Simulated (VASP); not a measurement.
# LaCr2Si2C: structure and properties in VASP, part 9 of 14

Aim: relax LaCr2Si2C, then compute properties on the relaxed cell. The start is a computed cell from the Materials Project.

VASP 6.6.1, plane waves and PAW; the level of theory is named at each step.

Still holding for the runs below: The magnetic order is the lowest of the few collinear ones that converged above; longer or canted patterns were not tried. The k-mesh is coarse for a metal. A U on the itinerant d states of such a compound is hard to justify; it moves the bands at the Fermi level and favours large moments.

So far, largest spin moment in the PAW sphere (μB): step 2 (magnetic order: ferromagnetic) 2.59; step 3 (magnetic order: antiferromagnetic within the cell) 2.77; step 4 (magnetic order: antiferromagnetic, q = (0, 0, 1/2)) 2.41; step 5 (magnetic order: antiferromagnetic, q = (1/2, 1/2, 1/2)) 2.68; step 8 (relaxing cell and atoms (rev-vdW-DF2 + U)) 2.75.

### Step 10. Density, ELF and potential (rev-vdW-DF2 + U)

Level of this step: rev-vdW-DF2, DFT+U (Cr d 4 eV), spin-polarised from a ferromagnetic start; plane waves and PAW (La, Cr_pv, Si, C) (VASP).

A single point on the relaxed cell gives a clean self-consistent state, with density, ELF and potential written out.

The input, INCAR:

```
SYSTEM = LaCr2Si2C
PREC = Accurate
ENCUT = 520
EDIFF = 1E-06
NELM = 150
ISMEAR = 0
SIGMA = 0.05
LREAL = .FALSE.
ALGO = Normal
GGA = MK
AGGAC = 0
LUSE_VDW = .TRUE.
PARAM1 = 0.1234
PARAM2 = 0.711357
ZAB_VDW = -1.8867
LASPH = .TRUE.
NBANDS = 35
ISPIN = 2
MAGMOM = -0.01 2.59 2.59 -0.14 -0.14 -0.31
LDAU = .TRUE.
LDAUTYPE = 2
LDAUL = -1 2 -1 -1
LDAUU = 0 4 0 0
LDAUJ = 0 0 0 0
LDAUPRINT = 1
LMAXMIX = 6
AMIX = 0.2
BMIX = 1E-04
AMIX_MAG = 0.8
BMIX_MAG = 1E-04
LORBIT = 11
LWAVE = .FALSE.
LCHARG = .TRUE.
ISIF = 2
LELF = .TRUE.
LVHAR = .TRUE.
```

The input, POSCAR:

```
LaCr2Si2C
1.0
    4.1032109156      0.0000000000      0.0000000000
    0.0000000000      4.1032109156      0.0000000000
    0.0000000000      0.0000000000      5.6084461137
La Cr Si C
1 2 2 1
Direct
    0.0000000000      0.0000000000      0.0000000000
    0.0000000000      0.5000000000      0.5000000000
    0.5000000000      0.0000000000      0.5000000000
    0.5000000000      0.5000000000      0.7872373499
    0.5000000000      0.5000000000      0.2127626501
    0.0000000000      0.0000000000      0.5000000000
```

The input, KPOINTS:

```
Automatic mesh
0
Gamma
6 6 4
0 0 0
```

PAW data sets: La, Cr_pv, Si and C (PBE family, release 64).

The run is started by

```console
$ mpirun -np 8 vasp_std
```

Output:

```text
[banner, memory and clock lines left out]
running    8 mpi-ranks, on    1 nodes
 distrk:  each k-point on    8 cores,    1 groups
 distr:  one band on    1 cores,    8 groups

 POSCAR found type information on POSCAR LaCrSiC
 POSCAR found :  4 types and       6 ions
 [... a notice as in an earlier step ...]

 [... a notice as in an earlier step ...]

 [... a notice as in an earlier step ...]

 LDA part: xc-table for (Slater+PW92), standard interpolation
|                                                                             |
|           W    W    AA    RRRRR   N    N  II  N    N   GGGG   !!!           |
|           W    W   A  A   R    R  NN   N  II  NN   N  G    G  !!!           |
|           W    W  A    A  R    R  N N  N  II  N N  N  G       !!!           |
|           W WW W  AAAAAA  RRRRR   N  N N  II  N  N N  G  GGG   !            |
|           WW  WW  A    A  R   R   N   NN  II  N   NN  G    G                |
|           W    W  A    A  R    R  N    N  II  N    N   GGGG   !!!           |
|                                                                             |
|     The number of bands has been changed from the values supplied in        |
|     The orbitals not found in the WAVECAR file will be initialized with     |
|     random numbers, which is usually adequate. For correlated               |
|     calculations, however, you should redo the groundstate calculation.     |
|     I found NBANDS = 35. Now, NBANDS = 40.                                  |
|                                                                             |

 POSCAR, INCAR and KPOINTS ok, starting setup
 FFT: planning ... GRIDC
 FFT: planning ... GRID_SOFT
 FFT: planning ... GRID
 WAVECAR not read
 entering main loop
       N       E                     dE             d eps       ncg     rms          rms(c)
DAV:   1     0.453712645142E+03    0.45371E+03   -0.21365E+04  6024   0.158E+03
DAV:   2     0.230500498751E+02   -0.43066E+03   -0.38603E+03  4984   0.363E+02
DAV:   3    -0.332385485733E+02   -0.56289E+02   -0.51986E+02  5856   0.125E+02
DAV:   4    -0.372084824777E+02   -0.39699E+01   -0.38705E+01  8168   0.320E+01
DAV:   5    -0.373849003412E+02   -0.17642E+00   -0.17589E+00  7024   0.566E+00    0.319E+01
DAV:   6    -0.338925753237E+02    0.34923E+01   -0.76430E+01  7768   0.545E+01    0.249E+01
DAV:   7    -0.278672243194E+02    0.60254E+01   -0.36308E+01  7168   0.356E+01    0.968E+00
DAV:   8    -0.285343148690E+02   -0.66709E+00   -0.41945E+00  7736   0.904E+00    0.694E+00
DAV:   9    -0.289779774923E+02   -0.44366E+00   -0.95792E-01  7480   0.511E+00    0.425E+00
DAV:  10    -0.290432763209E+02   -0.65299E-01   -0.45710E-01  7584   0.328E+00    0.287E+00
DAV:  11    -0.290553951458E+02   -0.12119E-01   -0.12848E-01  7216   0.197E+00    0.142E+00
DAV:  12    -0.290734369069E+02   -0.18042E-01   -0.68809E-02  7248   0.161E+00    0.638E-01
DAV:  13    -0.290762744079E+02   -0.28375E-02   -0.16316E-02  7456   0.899E-01    0.384E-01
DAV:  14    -0.290779897263E+02   -0.17153E-02   -0.34294E-03  8192   0.251E-01    0.303E-01
DAV:  15    -0.290788776687E+02   -0.88794E-03   -0.96641E-04  7872   0.122E-01    0.216E-01
DAV:  16    -0.290797892971E+02   -0.91163E-03   -0.13254E-03  7456   0.135E-01    0.137E-01
DAV:  17    -0.290802503866E+02   -0.46109E-03   -0.61513E-04  7544   0.978E-02    0.755E-02
DAV:  18    -0.290803904600E+02   -0.14007E-03   -0.11204E-04  7280   0.454E-02    0.440E-02
DAV:  19    -0.290804426009E+02   -0.52141E-04   -0.12934E-04  7392   0.626E-02    0.255E-02
DAV:  20    -0.290804446279E+02   -0.20270E-05   -0.18981E-05  5704   0.217E-02    0.148E-02
DAV:  21    -0.290804437509E+02    0.87699E-06   -0.22216E-06  5544   0.847E-03
   1 F= -.29080444E+02 E0= -.29079298E+02  d E =-.229072E-02  mag=     4.6612
```

Elapsed: 1.9 min, on 8 MPI ranks of AMD EPYC 7R43, shared host; peak memory 2 GiB; 15 min of CPU time.

From OUTCAR (step 10):

```text
   k-points           NKPTS =     30   k-points in BZ     NKDIM =     30   number of bands    NBANDS=     40

   NELECT =      47.0000    total number of electrons

atom =   2  type =  2  l = 2

 onsite density matrix

spin component  1

  0.4320  0.0000  0.0000  0.0000  0.0000
  0.0000  0.8000  0.0000  0.0000  0.0000
  0.0000  0.0000  0.7492 -0.0000 -0.1033
  0.0000  0.0000 -0.0000  0.7843 -0.0000
  0.0000  0.0000 -0.1033 -0.0000  0.7024

spin component  2

  0.1409 -0.0000 -0.0000 -0.0000  0.0000
 -0.0000  0.0769 -0.0000  0.0000  0.0000
 -0.0000 -0.0000  0.1210  0.0000  0.1125
 -0.0000  0.0000  0.0000  0.1520  0.0000
  0.0000  0.0000  0.1125  0.0000  0.2391

 occupancies and eigenvectors

  o =  0.0530  v =  0.0000  0.0000  0.0000  0.0000  0.0000  0.0000 -0.0000  0.8558 -0.0000 -0.5174      0.0000  0.0000  0.0000  0.0000  0.0000  0.0000  0.0000  0.0000  0.0000  0.0000
  o =  0.0769  v =  0.0000  0.0000  0.0000  0.0000  0.0000  0.0000  1.0000  0.0000  0.0000 -0.0000      0.0000  0.0000  0.0000  0.0000  0.0000  0.0000  0.0000  0.0000  0.0000  0.0000
  o =  0.1409  v =  0.0000  0.0000  0.0000  0.0000  0.0000  1.0000  0.0000  0.0000  0.0000  0.0000      0.0000  0.0000  0.0000  0.0000  0.0000  0.0000  0.0000  0.0000  0.0000  0.0000
  o =  0.1520  v =  0.0000  0.0000  0.0000  0.0000  0.0000  0.0000  0.0000  0.0000 -1.0000  0.0000      0.0000  0.0000  0.0000  0.0000  0.0000  0.0000  0.0000  0.0000  0.0000  0.0000
  o =  0.3072  v =  0.0000  0.0000  0.0000  0.0000  0.0000  0.0000 -0.0000  0.5174 -0.0000  0.8558      0.0000  0.0000  0.0000  0.0000  0.0000  0.0000  0.0000  0.0000  0.0000  0.0000
  o =  0.4320  v =  1.0000  0.0000  0.0000  0.0000  0.0000  0.0000  0.0000  0.0000  0.0000  0.0000      0.0000  0.0000  0.0000  0.0000  0.0000  0.0000  0.0000  0.0000  0.0000  0.0000
  o =  0.6198  v =  0.0000  0.0000 -0.6240  0.0000 -0.7814  0.0000  0.0000  0.0000  0.0000  0.0000      0.0000  0.0000  0.0000  0.0000  0.0000  0.0000  0.0000  0.0000  0.0000  0.0000
  o =  0.7843  v =  0.0000  0.0000 -0.0000 -1.0000 -0.0000  0.0000  0.0000  0.0000  0.0000  0.0000      0.0000  0.0000  0.0000  0.0000  0.0000  0.0000  0.0000  0.0000  0.0000  0.0000
  o =  0.8000  v =  0.0000 -1.0000  0.0000 -0.0000 -0.0000  0.0000  0.0000  0.0000  0.0000  0.0000      0.0000  0.0000  0.0000  0.0000  0.0000  0.0000  0.0000  0.0000  0.0000  0.0000
  o =  0.8317  v =  0.0000 -0.0000 -0.7814 -0.0000  0.6240  0.0000  0.0000  0.0000  0.0000  0.0000      0.0000  0.0000  0.0000  0.0000  0.0000  0.0000  0.0000  0.0000  0.0000  0.0000

atom =   3  type =  2  l = 2

 onsite density matrix

spin component  1

  0.4320  0.0000  0.0000  0.0000  0.0000
  0.0000  0.7843 -0.0000  0.0000  0.0000
  0.0000 -0.0000  0.7492  0.0000  0.1033
  0.0000  0.0000  0.0000  0.8000 -0.0000
  0.0000  0.0000  0.1033 -0.0000  0.7024

spin component  2

  0.1409 -0.0000 -0.0000 -0.0000 -0.0000
 -0.0000  0.1520  0.0000 -0.0000 -0.0000
 -0.0000  0.0000  0.1210 -0.0000 -0.1125
 -0.0000 -0.0000 -0.0000  0.0769  0.0000
 -0.0000 -0.0000 -0.1125  0.0000  0.2391

 occupancies and eigenvectors

  o =  0.0530  v =  0.0000  0.0000  0.0000  0.0000  0.0000  0.0000 -0.0000  0.8558  0.0000  0.5174      0.0000  0.0000  0.0000  0.0000  0.0000  0.0000  0.0000  0.0000  0.0000  0.0000
  o =  0.0769  v =  0.0000  0.0000  0.0000  0.0000  0.0000  0.0000 -0.0000 -0.0000  1.0000 -0.0000      0.0000  0.0000  0.0000  0.0000  0.0000  0.0000  0.0000  0.0000  0.0000  0.0000
  o =  0.1409  v =  0.0000  0.0000  0.0000  0.0000  0.0000  1.0000  0.0000  0.0000  0.0000  0.0000      0.0000  0.0000  0.0000  0.0000  0.0000  0.0000  0.0000  0.0000  0.0000  0.0000
  o =  0.1520  v =  0.0000  0.0000  0.0000  0.0000  0.0000  0.0000 -1.0000 -0.0000 -0.0000 -0.0000      0.0000  0.0000  0.0000  0.0000  0.0000  0.0000  0.0000  0.0000  0.0000  0.0000
  o =  0.3072  v =  0.0000  0.0000  0.0000  0.0000  0.0000  0.0000 -0.0000  0.5174 -0.0000 -0.8558      0.0000  0.0000  0.0000  0.0000  0.0000  0.0000  0.0000  0.0000  0.0000  0.0000
  o =  0.4320  v =  1.0000  0.0000  0.0000  0.0000  0.0000  0.0000  0.0000  0.0000  0.0000  0.0000      0.0000  0.0000  0.0000  0.0000  0.0000  0.0000  0.0000  0.0000  0.0000  0.0000
  o =  0.6198  v =  0.0000  0.0000 -0.6240  0.0000  0.7814  0.0000  0.0000  0.0000  0.0000  0.0000      0.0000  0.0000  0.0000  0.0000  0.0000  0.0000  0.0000  0.0000  0.0000  0.0000
  o =  0.7843  v =  0.0000  1.0000 -0.0000 -0.0000 -0.0000  0.0000  0.0000  0.0000  0.0000  0.0000      0.0000  0.0000  0.0000  0.0000  0.0000  0.0000  0.0000  0.0000  0.0000  0.0000
  o =  0.8000  v =  0.0000 -0.0000  0.0000 -1.0000  0.0000  0.0000  0.0000  0.0000  0.0000  0.0000      0.0000  0.0000  0.0000  0.0000  0.0000  0.0000  0.0000  0.0000  0.0000  0.0000
  o =  0.8317  v =  0.0000  0.0000  0.7814  0.0000  0.6240  0.0000  0.0000  0.0000  0.0000  0.0000      0.0000  0.0000  0.0000  0.0000  0.0000  0.0000  0.0000  0.0000  0.0000  0.0000

 E-fermi :   9.1703

 spin component 1
 k-point     1 :       0.0000    0.0000    0.0000
  band No.  band energies     occupation
    ...
     21       6.6557      1.00000
     22       6.8959      1.00000
     23       6.8959      1.00000
     24       7.5317      1.00000
     25       8.7745      1.00000
     26       9.4349      0.00000
     27       9.4349      0.00000
     28       9.4530      0.00000
     29       9.5479      0.00000
     30      11.2835      0.00000
    ...

 k-point     2 :       0.1667    0.0000    0.0000
  band No.  band energies     occupation
    ...
     22       6.7843      1.00000
     23       6.9194      1.00000
     24       7.0961      1.00000
     25       8.9817      1.00000
     26       9.1426      0.78347
     27       9.2310      0.04296
     28       9.7803      0.00000
     29       9.8924      0.00000
     30      10.2838      0.00000
     31      11.3046      0.00000
    ...

Total vdW correction in eV:      6.0069699

  Total        0.0479601      0.0479601      0.0368171      0.0000000     -0.0000000      0.0000000
  in kB        0.8137678      0.8137678      0.6246980      0.0000000     -0.0000000      0.0000000
  external PRESSURE =       0.7507446 kB  Pullay stress =       0.0000000 kB

 POSITION                                       TOTAL-FORCE (eV/Angst)
 -----------------------------------------------------------------------------------
      0.00000      0.00000      0.00000        -0.000000      0.000000      0.000000
      0.00000      2.05161      2.80422        -0.000000      0.000000      0.000000
      2.05161      0.00000      2.80422        -0.000000      0.000000      0.000000
      2.05161      2.05161      4.41518         0.000000     -0.000000      0.000880
      2.05161      2.05161      1.19327        -0.000000     -0.000000     -0.000880
      0.00000      0.00000      2.80422        -0.000000      0.000000      0.000000
 -----------------------------------------------------------------------------------
    total drift:                                0.000000      0.000000     -0.000000

  FREE ENERGIE OF THE ION-ELECTRON SYSTEM (eV)
  ---------------------------------------------------
  free  energy   TOTEN  =       -29.0804437509 eV

  energy  without entropy=      -29.0781530349  energy(sigma->0) =      -29.07929839

Total vdW correction in eV:      6.0068461

 magnetization (x)
# of ion       s       p       d       f       tot
--------------------------------------------------
    1       -0.002  -0.007   0.002  -0.029  -0.036
    2        0.009   0.017   2.730   0.000   2.756
    3        0.009   0.017   2.730   0.000   2.756
    4       -0.031  -0.120   0.000   0.000  -0.151
    5       -0.031  -0.120   0.000   0.000  -0.151
    6       -0.037  -0.317   0.000   0.000  -0.354
--------------------------------------------------
tot         -0.083  -0.530   5.461  -0.029   4.819

[... 5 parts as in an earlier step ...]

[... 16 further parts left out ...]
```

With spin, VASP writes an ELF for each channel.

Numbers from this step:

```yaml
scf_cycles: 21
bands: 40
fermi_energy: 9.170 eV
pressure: 0.07507 GPa
moment_of_the_cell_from_the_last_line_of_the_log: 4.661 μB
```

Valence electrons inside each PAW sphere by angular momentum. Sphere charges, by row:

```
atom  s (e)  p (e)  d (e)  f (e)  tot (e)
 La1  2.007  5.649  0.803  0.165    8.623
 Cr2  0.304  6.338  4.167      0    10.81
 Cr3  0.304  6.338  4.167      0    10.81
 Si4  0.767  0.912      0      0    1.679
 Si5  0.767  0.912      0      0    1.679
  C6  0.893  1.453      0      0    2.346
```

Spin density in the ac plane at fractional y = 0.000, with atoms of La and Cr and C within 0.2 Å of it.

Ten even steps from '0' (-0.3 e/Å³) to '9' (3.2 e/Å³), each cell a mean:
```
00000000000000
00000000000000
00000000000000
00000000000000
00000000000000
00000111110000
00001112111000
00001245321000
00001379521000
00001389521000
00001256421000
00001122211000
00001111110000
00000011000000
00000000000000
00000000000000
00000000000000
00000000000000
00000000000000
```
Columns run along a (4.1 Å), rows up along c (5.6 Å). Atoms in or near the plane, at fractional coordinates: La at (0.00, 0.00), Cr at (0.50, 0.50), C at (0.00, 0.50).

ELF of up spins in the ac plane at fractional y = 0.000, with atoms of La and Cr and C within 0.2 Å of it. It is the smooth field of the valence electrons, not physical close to the nuclei.

Ten even steps from '_' (0.01) to '@' (0.86), each cell a mean:
```
++%%@@@@==..........**@@@@##
@@@@@@##::..........==%%@@@@
@@@@##==....::--::....++%%@@
**++--....::------......==++
..........::------::........
----::::::::::::::::::::----
####**--::--------::::==**##
++####==::==--::==--::++%%##
..++%%++::--..__::----**%%==
__++%%++::--____..----**%%--
==##%%==::==::..------**%%**
####**==::----------::==####
++====::::::::::::::::--====
........::::::::::::........
==--......::------::....::--
@@%%**--....::--::....--##%%
@@@@@@**::....::....--##@@@@
##%%@@%%--..........**@@@@%%
--**@@@@==......__..**@@@@++
```
Columns run along a (4.1 Å), rows up along c (5.6 Å). Atoms in or near the plane, at fractional coordinates: La at (0.00, 0.00), Cr at (0.50, 0.50), C at (0.00, 0.50).

ELF of down spins in the ac plane at fractional y = 0.000, with atoms of La and Cr and C within 0.2 Å of it. It is the smooth field of the valence electrons, not physical close to the nuclei.

Values, 19 rows by 14 columns, each cell a mean:
```
0.51 0.70 0.86 0.80 0.36 0.11 0.09 0.10 0.08 0.13 0.56 0.83 0.83 0.64
0.80 0.84 0.84 0.69 0.25 0.10 0.14 0.16 0.11 0.11 0.41 0.75 0.86 0.83
0.83 0.80 0.64 0.37 0.13 0.12 0.22 0.26 0.18 0.11 0.19 0.44 0.73 0.81
0.51 0.44 0.26 0.13 0.10 0.15 0.26 0.29 0.22 0.13 0.10 0.16 0.34 0.47
0.19 0.17 0.13 0.10 0.10 0.13 0.18 0.20 0.17 0.12 0.10 0.11 0.15 0.18
0.49 0.46 0.36 0.23 0.10 0.06 0.07 0.08 0.06 0.07 0.14 0.27 0.41 0.47
0.77 0.76 0.68 0.44 0.08 0.05 0.18 0.24 0.12 0.05 0.19 0.52 0.73 0.77
0.65 0.75 0.78 0.55 0.12 0.22 0.34 0.33 0.32 0.17 0.23 0.65 0.79 0.71
0.18 0.51 0.80 0.59 0.24 0.38 0.13 0.04 0.25 0.36 0.29 0.69 0.75 0.39
0.09 0.45 0.80 0.59 0.27 0.40 0.08 0.01 0.21 0.39 0.30 0.70 0.73 0.31
0.49 0.68 0.80 0.57 0.16 0.30 0.29 0.23 0.33 0.25 0.25 0.67 0.78 0.62
0.77 0.78 0.72 0.48 0.09 0.09 0.27 0.32 0.20 0.07 0.20 0.57 0.76 0.77
0.64 0.61 0.50 0.31 0.09 0.04 0.07 0.08 0.05 0.05 0.16 0.36 0.56 0.62
0.25 0.23 0.17 0.13 0.10 0.11 0.14 0.15 0.13 0.11 0.11 0.14 0.20 0.23
0.33 0.27 0.15 0.09 0.10 0.16 0.25 0.27 0.22 0.14 0.09 0.10 0.20 0.29
0.78 0.73 0.53 0.28 0.11 0.13 0.24 0.28 0.20 0.12 0.15 0.34 0.63 0.75
0.85 0.86 0.80 0.58 0.19 0.11 0.17 0.20 0.14 0.11 0.32 0.66 0.84 0.85
0.61 0.75 0.86 0.78 0.33 0.11 0.10 0.11 0.09 0.13 0.53 0.82 0.84 0.71
0.31 0.60 0.85 0.82 0.40 0.11 0.07 0.08 0.07 0.15 0.60 0.84 0.79 0.51
```
Columns run along a (4.1 Å), rows up along c (5.6 Å). Atoms in or near the plane, at fractional coordinates: La at (0.00, 0.00), Cr at (0.50, 0.50), C at (0.00, 0.50).

In this run the pressure is 0.08 GPa, small enough to go on.

(Continued in part 10 of 14.)

[Lines on the potential files, build, host, timing and source positions are cut from VASP's logs without a mark.]

[Logs are printed without paths, hosts, clocks, repeated set-up lines and the standing remarks that a program may print on its own settings, such as how far it seeks lower states.]

[Hosts, paths, dates, database ids (printed as entryN), source tags and the programs' standing remarks are cut or masked in the printed files.]

[A measured line is paired with the nearest computed mode of its activity, which favours agreement.]

[In band tables of VASP the shares of atoms and orbitals are scaled to a sum of 1 inside the atoms' spheres.]
